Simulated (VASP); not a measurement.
# LiLa8In3Ge8 in VASP: single point with r2SCAN

Aim: the single point of LiLa8In3Ge8 with r2SCAN.

All numbers are computed with VASP 6.6.1; they aren't measurements. Logs are shortened: lines on timing, memory, paths and dates and some standing lists are left out, and cuts for length are marked.

## (1) The cell of the first run

The typed cell holds 20 atoms: a = 7.695 Å, b = 7.695 Å, c = 8.879 Å, α = 90.00°, β = 90.00°, γ = 90.00°.

## (2) Single point, r2SCAN

The input, POSCAR:

```
LiLa8In3Ge8
1.0
    7.6948670000     -0.0000020000      0.0000010000
   -0.0000020000      7.6948760000     -0.0000030000
   -0.0000040000      0.0000020000      8.8789290000
Li Ge In La
1 8 3 8
Direct
    0.5001400000      0.5000100000      0.4992800000
    0.3844500000      0.1143000000      0.9993100000
    0.8858600000      0.3842500000      0.9993000000
    0.1144500000      0.6157600000      0.9993000000
    0.6159600000      0.8857000000      0.9993100000
    0.3913600000      0.1224600000      0.4993000000
    0.8777200000      0.3911800000      0.4993100000
    0.1226700000      0.6087600000      0.4993100000
    0.6089400000      0.8775100000      0.4993000000
    0.0001700000     -0.0000100000      0.9993000000
    0.5002000000      0.4999900000      0.9993100000
    0.0002000000      0.0000000000      0.4993100000
    0.3176900000      0.8209100000      0.2487300000
    0.8211000000      0.6824700000      0.2487500000
    0.1792400000      0.3175100000      0.2487300000
    0.6826700000      0.1790700000      0.2487500000
    0.3177000000      0.8209200000      0.7498800000
    0.8210900000      0.6824700000      0.7498600000
    0.1792500000      0.3175000000      0.7498900000
    0.6826600000      0.1790600000      0.7498700000
```

The input, INCAR.step1:

```
SYSTEM = LiLa8In3Ge8
ALGO = Normal
EDIFF = 1E-4
ENCUT = 520
GGA = PE
ISMEAR = 1
KPAR = 4
LASPH = .TRUE.
LCHARG = .FALSE.
LREAL = Auto
LWAVE = .TRUE.
NBANDS = 137
NELM = 100
PREC = Accurate
SIGMA = 0.15
```

The input, INCAR.step2:

```
SYSTEM = LiLa8In3Ge8
ALGO = Normal
EDIFF = 1E-7
ENCUT = 520
ISIF = 2
ISMEAR = 1
ISTART = 1
KPAR = 4
LASPH = .TRUE.
LCHARG = .TRUE.
LMIXTAU = .TRUE.
LREAL = Auto
LVHAR = .TRUE.
LWAVE = .FALSE.
METAGGA = R2SCAN
NBANDS = 137
NELM = 100
PREC = Accurate
SIGMA = 0.15
```

The input, KPOINTS:

```
k-points
0
G
  3 3 3
  0 0 0
```

Potentials or basis: VASP PAW PBE potentials, release 64 (Li_sv, Ge_d, In_d, La).

On the command line:

```
cat potpaw_PBE.64/Li_sv/POTCAR potpaw_PBE.64/Ge_d/POTCAR potpaw_PBE.64/In_d/POTCAR potpaw_PBE.64/La/POTCAR > POTCAR
cp INCAR.step1 INCAR
mpirun -np 4 vasp_std > vasp.out
cp INCAR.step2 INCAR
mpirun -np 4 vasp_std > vasp.out
```

OUTCAR:

```text
SYSTEM = LiLa8In3Ge8
   EDIFF = 1E-7
   ENCUT = 520
   ISIF = 2
   ISMEAR = 1
   ISTART = 1
   LASPH = .TRUE.
   LREAL = Auto
   METAGGA = R2SCAN
   NELM = 100
   PREC = Accurate

 ion  position               nearest neighbor table
   1  0.500  0.500  0.499-
   2  0.384  0.114  0.999-   5 2.50  10 3.09  11 3.10  19 3.14  15 3.14  17 3.20  13 3.20  20 3.23
                            16 3.23
   3  0.886  0.384  0.999-   4 2.50  10 3.08  11 3.10  20 3.14  16 3.14  19 3.20  15 3.20  18 3.23
                            14 3.23
   4  0.114  0.616  0.999-   3 2.50  10 3.08  11 3.10  13 3.14  17 3.14  18 3.20  14 3.20  19 3.23
                            15 3.23
   5  0.616  0.886  0.999-   2 2.50  10 3.08  11 3.10  14 3.14  18 3.14  20 3.20  16 3.20  17 3.23
                            13 3.23
   6  0.391  0.122  0.499-   9 2.52  15 3.14  19 3.14  12 3.15  16 3.19  20 3.19  17 3.26  13 3.26
[... 15 lines left out ...]
  14  0.821  0.682  0.249-   5 3.14   9 3.14   7 3.19   4 3.20   3 3.23   8 3.26  10 3.57  12 3.58
                            11 3.60
  15  0.179  0.318  0.249-   2 3.14   6 3.14   8 3.19   3 3.20   4 3.23   7 3.26  10 3.57  12 3.58
                            11 3.60
  16  0.683  0.179  0.249-   3 3.14   7 3.14   6 3.19   5 3.20   2 3.23   9 3.26  10 3.57  12 3.58
                            11 3.60
  17  0.318  0.821  0.750-   4 3.14   8 3.14   9 3.19   2 3.20   5 3.23   6 3.26  10 3.57  12 3.58
                            11 3.60
  18  0.821  0.682  0.750-   5 3.14   9 3.14   7 3.19   4 3.20   3 3.23   8 3.26  10 3.57  12 3.58
                            11 3.60
  19  0.179  0.318  0.750-   2 3.14   6 3.14   8 3.19   3 3.20   4 3.23   7 3.26  10 3.57  12 3.58
                            11 3.60
  20  0.683  0.179  0.750-   3 3.14   7 3.14   6 3.19   5 3.20   2 3.23   9 3.26  10 3.57  12 3.58
                            11 3.60

  LATTYP: Found a simple tetragonal cell.
 ALAT       =     7.6948670000
 C/A-ratio  =     1.1538768636

  Lattice vectors:

 A1 = (   7.6948670000,  -0.0000020000,   0.0000010000)
 A2 = (  -0.0000020000,   7.6948760000,  -0.0000030000)
 A3 = (  -0.0000040000,   0.0000020000,   8.8789290000)

Analysis of symmetry for initial positions (statically):
=====================================================================
 Subroutine PRICEL returns:
 Original cell was already a primitive cell.

 Routine SETGRP: Setting up the symmetry group for a
 simple tetragonal supercell.

 Subroutine GETGRP returns: Found  1 space group operations
 (whereof  1 operations were pure point group operations)
 out of a pool of 16 trial point group operations.

The static configuration has the point symmetry C_1 .

Analysis of symmetry for dynamics (positions and initial velocities):
=====================================================================
 Subroutine PRICEL returns:
 Original cell was already a primitive cell.

 Routine SETGRP: Setting up the symmetry group for a
 simple tetragonal supercell.

 Subroutine GETGRP returns: Found  1 space group operations
 (whereof  1 operations were pure point group operations)
 out of a pool of 16 trial point group operations.

The dynamic configuration has the point symmetry C_1 .

 Subroutine INISYM returns: Found  1 space group operations
 (whereof  1 operations are pure point group operations),
 and found     1 'primitive' translations

----------------------------------------------------------------------------------------

                                     Primitive cell

  volume of cell :     525.7307

  direct lattice vectors                    reciprocal lattice vectors
     7.694867000 -0.000002000  0.000001000     0.129956762  0.000000034  0.000000059
    -0.000002000  7.694876000 -0.000003000     0.000000034  0.129956610 -0.000000029
    -0.000004000  0.000002000  8.878929000    -0.000000015  0.000000044  0.112626196

  length of vectors
     7.694867000  7.694876000  8.878929000     0.129956762  0.129956610  0.112626196

  position of ions in fractional coordinates (direct lattice)
     0.500140000  0.500010000  0.499280000
     0.384450000  0.114300000  0.999310000
     0.885860000  0.384250000  0.999300000
     0.114450000  0.615760000  0.999300000
     0.615960000  0.885700000  0.999310000
     0.391360000  0.122460000  0.499300000
[... 12 lines left out ...]
     0.179250000  0.317500000  0.749890000
     0.682660000  0.179060000  0.749870000

  ion indices of the primitive-cell ions
   primitive index   ion index
                 1           1
                 2           2
                 3           3
                 4           4
                 5           5
                 6           6
[... 12 lines left out ...]
                19          19
                20          20

----------------------------------------------------------------------------------------

 KPOINTS: k-points

Automatic generation of k-mesh.
 Grid dimensions read from file:
 generate k-points for:    3    3    3

 Generating k-lattice:

  Cartesian coordinates                     Fractional coordinates (reciprocal lattice)
     0.043318921  0.000000011  0.000000020     0.333333333 -0.000000000  0.000000000
     0.000000011  0.043318870 -0.000000010    -0.000000000  0.333333333 -0.000000000
    -0.000000005  0.000000015  0.037542065     0.000000000  0.000000000  0.333333333

  Length of vectors
     0.043318921  0.043318870  0.037542065

  Shift w.r.t. Gamma in fractional coordinates (k-lattice)
     0.000000000  0.000000000  0.000000000

 Subroutine IBZKPT returns following result:
 ===========================================

 Found     14 irreducible k-points:

 Following reciprocal coordinates:
            Coordinates               Weight
  0.000000  0.000000  0.000000      1.000000
  0.333333  0.000000  0.000000      2.000000
  0.000000  0.333333  0.000000      2.000000
  0.333333  0.333333 -0.000000      2.000000
 -0.333333  0.333333  0.000000      2.000000
 -0.000000  0.000000  0.333333      2.000000
  0.333333  0.000000  0.333333      2.000000
  0.000000  0.333333  0.333333      2.000000
 -0.333333 -0.000000  0.333333      2.000000
  0.000000 -0.333333  0.333333      2.000000
  0.333333  0.333333  0.333333      2.000000
 -0.333333  0.333333  0.333333      2.000000
 -0.333333 -0.333333  0.333333      2.000000
  0.333333 -0.333333  0.333333      2.000000
   k-points           NKPTS =     14   k-points in BZ     NKDIM =     14   number of bands    NBANDS=    137
   number of dos      NEDOS =    301   number of ions     NIONS =     20
   total plane-waves  NPLWV = 252000
   dimension x,y,z NGX =    60 NGY =   60 NGZ =   70
   dimension x,y,z NGXF=   120 NGYF=  120 NGZF=  140
   ions per type =               1   8   3   8
   NGX,Y,Z   is equivalent  to a cutoff of  12.96, 12.96, 13.11 a.u.
   NGXF,Y,Z  is equivalent  to a cutoff of  25.93, 25.93, 26.21 a.u.
 SYSTEM =  LiLa8In3Ge8
   PREC   = accura    normal or accurate (medium, high low for compatibility)
   ISTART =      1    job   : 0-new  1-cont  2-samecut
   ICHARG =      0    charge: 1-file 2-atom 10-const
   ISPIN  =      1    spin polarized calculation?
   LNONCOLLINEAR =      F non collinear calculations
   LSORBIT =      F    spin-orbit coupling
   LASPH  =      T    aspherical Exc in radial PAW
   ENCUT  =  520.0 eV  38.22 Ry    6.18 a.u.  14.31 14.31 16.51*2*pi/ulx,y,z
   NELM   =    100;   NELMIN=  2; NELMDL=  0     # of ELM steps
   EDIFF  = 0.1E-06   stopping-criterion for ELM
   LREAL  =      T    real-space projection
   EDIFFG = 0.1E-05   stopping-criterion for IOM
   NSW    =      0    number of steps for IOM
   IBRION =     -1    ionic relax: 0-MD 1-quasi-New 2-CG
   NFREE  =      0    steps in history (QN), initial steepest desc. (CG)
   ISIF   =      2    stress and relaxation
   ISYM   =      2    0-nonsym 1-usesym 2-fastsym
   POTIM  = 0.5000    time-step for ionic-motion
   TEBEG  =    0.0;   TEEND  =   0.0 temperature during run
   PSTRESS=    0.0 pullay stress
   NELECT =     242.0000    total number of electrons
   NUPDOWN=      -1.0000    fix difference up-down
   EMIN   =  10.00;   EMAX   =-10.00  energy-range for DOS
   EFERMI =   0.00;   METHOD = LEGACY
   ISMEAR =     1;   SIGMA  =   0.15  broadening in eV -4-tet -1-fermi 0-gaus
   EFERMI_NEDOS =   21; number of points for ismear=-14 and -15
   IALGO  =     38    algorithm
   IMIX   =      4    mixing-type and parameters
     AMIX     =   0.40;   BMIX     =  1.00
     AMIX_MAG =   1.60;   BMIX_MAG =  1.00
  volume/ion in A,a.u.               =      26.29       177.39
  Fermi-wavevector in a.u.,A,eV,Ry     =   1.264034  2.388678 21.739152  1.597783
  Thomas-Fermi vector in A             =   2.397360
   LORBIT       =      0    0 simple, 1 ext, 2 COOP (PROOUT), +10 PAW based schemes
   METAGGA = R2SCAN    functional components
   LHFCALC =     F    Hartree Fock is set to
   AEXX    =    0.0000 exact exchange contribution
   IVDW    =     0    specifies the selected vdW correction
   LEPSILON=     F    determine dielectric tensor
   LRPA    =     F    only Hartree local field effects (RPA)
 non-spin polarized calculation
 Methfessel and Paxton  Order N= 1 SIGMA  =   0.15
  energy-cutoff  :      520.00
  volume of cell :      525.73
 maximum number of plane-waves:     14182
 NGX is ok and might be reduce to    60
   NGX = 29   NGY = 29   NGZ = 33

 number of electron     241.9999958 magnetization

 Free energy of the ion-electron system (eV)
  ---------------------------------------------------
  ext. energy  EPLUGINS =         0.00000000
  ---------------------------------------------------
  free energy    TOTEN  =      -436.74625634 eV

  energy without entropy =     -436.74024867  energy(sigma->0) =     -436.74425378

 E-fermi :   7.4544     XC(G=0): -10.9001

 val. band max:        7.4175242754   @ k =   0.3333   0.3333  -0.0000
 cond. band min:       7.5282272565   @ k =  -0.3333   0.3333   0.3333
 fundamental gap:      0.1107029811
 Fermi energy:         7.4544237253

 k-point     1 :       0.0000    0.0000    0.0000
  band No.  band energies     occupation
      1     -40.8668      2.00000
      2     -26.4850      2.00000
      3     -26.4728      2.00000
      4     -26.4294      2.00000
      5     -26.4293      2.00000
      6     -26.4198      2.00000
[... 1893 lines left out ...]
    132       9.0695     -0.00000
    133       9.1190     -0.00000
 [bands above 133 left out]

------------------------ aborting loop because EDIFF is reached ----------------------------------------

  FORCE on cell =-STRESS in cart. coord.  units (eV):
  Direction    XX          YY          ZZ          XY          YZ          ZX
  --------------------------------------------------------------------------------------
  -------------------------------------------------------------------------------------
  Total       -0.4100287     -0.4116744     -0.4846566      0.0004886      0.0002885     -0.0023511
  in kB       -1.2495728     -1.2545881     -1.4770030      0.0014890      0.0008792     -0.0071650
  external PRESSURE =      -1.3270546 kB  Pullay stress =       0.0000000 kB

 VOLUME and BASIS-vectors are now :
 -----------------------------------------------------------------------------
  energy-cutoff  :      520.00
  volume of cell :      525.73
      direct lattice vectors                 reciprocal lattice vectors
     7.694867000 -0.000002000  0.000001000     0.129956762  0.000000034  0.000000059
    -0.000002000  7.694876000 -0.000003000     0.000000034  0.129956610 -0.000000029
    -0.000004000  0.000002000  8.878929000    -0.000000015  0.000000044  0.112626196

 POSITION                                       TOTAL-FORCE (eV/Angst)
 -----------------------------------------------------------------------------------
      3.84851      3.84751      4.43307        -0.002836     -0.000676      0.010670
      2.95829      0.87953      8.87280         0.013479     -0.015728     -0.003849
      6.81657      2.95676      8.87271         0.016855      0.011401     -0.003576
      0.88067      4.73820      8.87271        -0.013488     -0.011919     -0.003765
      4.73972      6.81535      8.87280        -0.010171      0.015237     -0.003952
      3.01146      0.94231      4.43325         0.017674      0.000439     -0.003521
[... 12 lines left out ...]
      1.37930      2.44312      6.65822        -0.010740     -0.008886     -0.001429
      5.25297      1.37784      6.65804         0.010193     -0.013511     -0.001410
 -----------------------------------------------------------------------------------
    total drift:                               -0.031351      0.005271      0.102466

  FREE ENERGIE OF THE ION-ELECTRON SYSTEM (eV)
  ---------------------------------------------------
  free  energy   TOTEN  =      -436.7462563381 eV

  energy  without entropy=     -436.7402486735  energy(sigma->0) =     -436.74425378
```

It took 27 min on 4 MPI ranks of AMD EPYC 9R45 (Zen 5), shared host; peak memory 1.1 GiB.

What came out:

```
Free energy            : -436.7463 eV
Largest force          : 0.021 eV/Å
Band gap on the k mesh : zero (bands 121 and 122 overlap by 0.64 eV)
```

Forces on the atoms (eV/Å):
```
Li  -0.003 -0.001  0.011
Ge   0.013 -0.016 -0.004
Ge   0.017  0.011 -0.004
Ge  -0.013 -0.012 -0.004
Ge  -0.010  0.015 -0.004
Ge   0.018  0.000 -0.004
Ge   0.000  0.016 -0.004
Ge   0.002 -0.016 -0.004
Ge  -0.014 -0.001 -0.003
In  -0.007  0.000  0.016
In  -0.009  0.000  0.015
In  -0.009 -0.001  0.015
La  -0.006  0.013 -0.005
La   0.015  0.008 -0.005
La  -0.012 -0.008 -0.005
La   0.007 -0.010 -0.007
La  -0.005  0.013 -0.001
La   0.016  0.009 -0.001
La  -0.011 -0.009 -0.001
La   0.010 -0.014 -0.001
```

Levels at points of the mesh, in eV from the Fermi level:
| k point | band 117 | band 118 | band 119 | band 120 | band 121 | band 122 | band 123 | band 124 | band 125 | band 126 |
| --- | --- | --- | --- | --- | --- | --- | --- | --- | --- | --- |
| (0.00, 0.00, 0.00) | -0.58 | -0.56 | -0.48 | -0.11 | -0.11 | 0.12 | 0.15 | 0.36 | 0.93 | 0.93 |

Caveat: the cutoff is under 1.25 times the usual one of these potentials, so pressure, stress and relaxed cells hold a basis-set (Pulay) error; the PAW data sets were made with another functional, which shifts forces and pressure a little; spin-orbit coupling is left out, which moves the levels of the heavy elements.

The gap in the log of VASP goes by the Fermi energy; the results here count the filled bands.